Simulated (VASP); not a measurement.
Output of a VASP run:

### OUTCAR
```
 ion  position               nearest neighbor table
   1  0.000  0.000  0.000-   2 2.12   2 2.12   2 2.21   2 2.21   2 2.21   2 2.21
   2  0.500  0.500  0.500-   1 2.12   1 2.12   1 2.21   1 2.21   1 2.21   1 2.21
  LATTYP: Found a body centered tetragonal cell.
 ALAT       =     3.1245208302
 C/A-ratio  =     1.3598207331
 Subroutine PRICEL returns:
 Original cell was already a primitive cell.
 Subroutine GETGRP returns: Found 16 space group operations
The static configuration has the point symmetry D_4h.
The dynamic configuration has the point symmetry D_4h.
 Subroutine INISYM returns: Found 16 space group operations
 Subroutine IBZKPT returns following result:
 Found    244 irreducible k-points:

 Following reciprocal coordinates:
            Coordinates               Weight
  0.000000  0.000000  0.000000      1.000000
  0.071429  0.000000  0.000000      8.000000
  0.142857  0.000000  0.000000      8.000000
  0.214286  0.000000  0.000000      8.000000
  0.285714  0.000000  0.000000      8.000000
  0.357143 -0.000000 -0.000000      8.000000
  0.428571  0.000000  0.000000      8.000000
  0.500000 -0.000000 -0.000000      4.000000
  0.071429  0.071429  0.000000      4.000000
  0.142857  0.071429  0.000000     16.000000
  0.214286  0.071429  0.000000     16.000000
  0.285714  0.071429 -0.000000     16.000000
  0.357143  0.071429  0.000000     16.000000
  0.428571  0.071429 -0.000000     16.000000
  0.500000  0.071429 -0.000000     16.000000
 -0.428571  0.071429  0.000000     16.000000
 -0.357143  0.071429  0.000000     16.000000
 -0.285714  0.071429  0.000000     16.000000
 -0.214286  0.071429 -0.000000     16.000000
 -0.142857  0.071429 -0.000000     16.000000
 -0.071429  0.071429 -0.000000      8.000000
  0.142857  0.142857  0.000000      4.000000
  0.214286  0.142857 -0.000000     16.000000
  0.285714  0.142857 -0.000000     16.000000
  0.357143  0.142857 -0.000000     16.000000
  0.428571  0.142857  0.000000     16.000000
  0.500000  0.142857 -0.000000     16.000000
 -0.428571  0.142857  0.000000     16.000000
 -0.357143  0.142857  0.000000     16.000000
 -0.285714  0.142857  0.000000     16.000000
 -0.214286  0.142857 -0.000000     16.000000
 -0.142857  0.142857  0.000000      8.000000
  0.214286  0.214286  0.000000      4.000000
  0.285714  0.214286  0.000000     16.000000
  0.357143  0.214286 -0.000000     16.000000
  0.428571  0.214286  0.000000     16.000000
  0.500000  0.214286  0.000000     16.000000
 -0.428571  0.214286 -0.000000     16.000000
 -0.357143  0.214286 -0.000000     16.000000
 -0.285714  0.214286  0.000000     16.000000
   k-points           NKPTS =    244   k-points in BZ     NKDIM =    244   number of bands    NBANDS=     12
   number of dos      NEDOS =    301   number of ions     NIONS =      2
   total plane-waves  NPLWV =  16128
   dimension x,y,z NGX =    28 NGY =   24 NGZ =   24
   dimension x,y,z NGXF=    56 NGYF=   48 NGZF=   48
   ions per type =               1   1
   PREC   = accura    normal or accurate (medium, high low for compatibility)
   ISTART =      0    job   : 0-new  1-cont  2-samecut
   ICHARG =      2    charge: 1-file 2-atom 10-const
   ISPIN  =      1    spin polarized calculation?
   LNONCOLLINEAR =      F non collinear calculations
   LSORBIT =      F    spin-orbit coupling
   INIWAV =      1    electr: 0-lowe 1-rand  2-diag
   ENCUT  =  600.0 eV  44.10 Ry    6.64 a.u.   6.24  6.12  6.12*2*pi/ulx,y,z
   NELM   =    100;   NELMIN=  2; NELMDL= -5     # of ELM steps
   EDIFF  = 0.1E-06   stopping-criterion for ELM
   LREAL  =      F    real-space projection
   NLSPLINE    = F    spline interpolate recip. space projectors
   LMAXMIX     =    4 max onsite mixed and CHGCAR
   VOSKOWN=      0    Vosko Wilk Nusair interpolation
   EDIFFG = -.1E-01   stopping-criterion for IOM
   NSW    =     30    number of steps for IOM
   NBLOCK =      1;   KBLOCK =     30    inner block; outer block
...
```

File OSZICAR:
```
       N       E                     dE             d eps       ncg     rms          rms(c)
DAV:   1     0.152706956977E+03    0.15271E+03   -0.97118E+03  5856   0.183E+03
DAV:   2    -0.959007065631E+01   -0.16230E+03   -0.15546E+03  6040   0.436E+02
DAV:   3    -0.240587627268E+02   -0.14469E+02   -0.14110E+02  7352   0.126E+02
DAV:   4    -0.247908045600E+02   -0.73204E+00   -0.72485E+00  8216   0.269E+01
DAV:   5    -0.248091833185E+02   -0.18379E-01   -0.18375E-01  7532   0.395E+00    0.168E+01
DAV:   6    -0.199794793240E+02    0.48297E+01   -0.34473E+01  7664   0.700E+01    0.680E+00
DAV:   7    -0.195816125597E+02    0.39787E+00   -0.44170E+00  7768   0.254E+01    0.427E+00
DAV:   8    -0.196064171358E+02   -0.24805E-01   -0.11721E+00  6904   0.149E+01    0.261E+00
DAV:   9    -0.195330099397E+02    0.73407E-01   -0.18892E-01  7328   0.617E+00    0.118E+00
DAV:  10    -0.195239782801E+02    0.90317E-02   -0.86631E-02  6520   0.420E+00    0.359E-01
DAV:  11    -0.195232938109E+02    0.68447E-03   -0.55000E-03  6996   0.966E-01    0.123E-01
DAV:  12    -0.195231809601E+02    0.11285E-03   -0.77596E-04  8004   0.419E-01    0.336E-02
DAV:  13    -0.195231812728E+02   -0.31279E-06   -0.78104E-05  7672   0.113E-01    0.167E-02
DAV:  14    -0.195231801021E+02    0.11707E-05   -0.12412E-05  6400   0.470E-02    0.266E-03
DAV:  15    -0.195231801769E+02   -0.74750E-07   -0.51362E-07  7188   0.887E-03
   1 F= -.19523180E+02 E0= -.19523161E+02  d E =-.195232E+02
```

File OUTCAR:
```
------------------------ aborting loop because EDIFF is reached ----------------------------------------
  FORCE on cell =-STRESS in cart. coord.  units (eV):
  Direction    XX          YY          ZZ          XY          YZ          ZX
  --------------------------------------------------------------------------------------
  Total       -1.2951913     -2.7768500     -2.7768500      0.0000000      0.0000000     -0.0000000
  in kB     -100.0558686   -214.5166821   -214.5166821      0.0000000      0.0000000     -0.0000000
  external PRESSURE =    -176.3630776 kB  Pullay stress =       0.0000000 kB
  volume of cell :       20.74
      direct lattice vectors                 reciprocal lattice vectors
     0.000000000  2.209369867  2.209369867    -0.235361226  0.226308871  0.226308871
     2.124394103  0.000000000  2.209369867     0.235361226 -0.226308871  0.226308871
     2.124394103  2.209369867  0.000000000     0.235361226  0.226308871 -0.226308871
 POSITION                                       TOTAL-FORCE (eV/Angst)
 -----------------------------------------------------------------------------------
      0.00000      0.00000      0.00000        -0.000000     -0.000000      0.000000
      2.12439      2.20937      2.20937         0.000000      0.000000      0.000000
 -----------------------------------------------------------------------------------
    total drift:                                0.000000      0.000000      0.000000
  FREE ENERGIE OF THE ION-ELECTRON SYSTEM (eV)
  ---------------------------------------------------
  free  energy   TOTEN  =       -19.5231801769 eV

  energy  without entropy=      -19.5231227370  energy(sigma->0) =      -19.52316103

 reached required accuracy - stopping structural energy minimisation
```
(Selected blocks of OUTCAR.)

**POSCAR**
```
TiN
1
    0.0000000000     2.2093698670     2.2093698670
    2.1243941029     0.0000000000     2.2093698670
    2.1243941029     2.2093698670     0.0000000000
Ti N
1 1
Direct
  0.0000000000   0.0000000000   0.0000000000
  0.5000000000   0.5000000000   0.5000000000
```

Reconstruct the remaining input files.

One answer among several that fit: the input of the run itself, PBE GGA, plane waves, VASP's PBE PAW potentials (set 64).

INCAR:
```
# general
SYSTEM  = TiN
PREC    = Accurate
ENCUT   = 600
LREAL   = F
LASPH   = T

# electronic loop
EDIFF   = 1E-7
NELM    = 100
ALGO    = Normal
LMAXMIX = 4

# smearing
ISMEAR  = 1
SIGMA   = 0.1

# functional
GGA     = PE

# ions
IBRION  = 2
NSW     = 30
ISIF    = 2
EDIFFG  = -0.01

# output
LWAVE   = F
LCHARG  = F
```

### KPOINTS
```
Automatic mesh
0
Gamma
14 14 14
0 0 0
```

POTCAR, in this order: Ti_sv N (PBE.64 set). Program: vasp_std.

The compound is TiN in the rock salt structure. This cell was strained or had an atom moved on purpose. The electron count is odd and the run is not spin-polarised, which forces a metal.
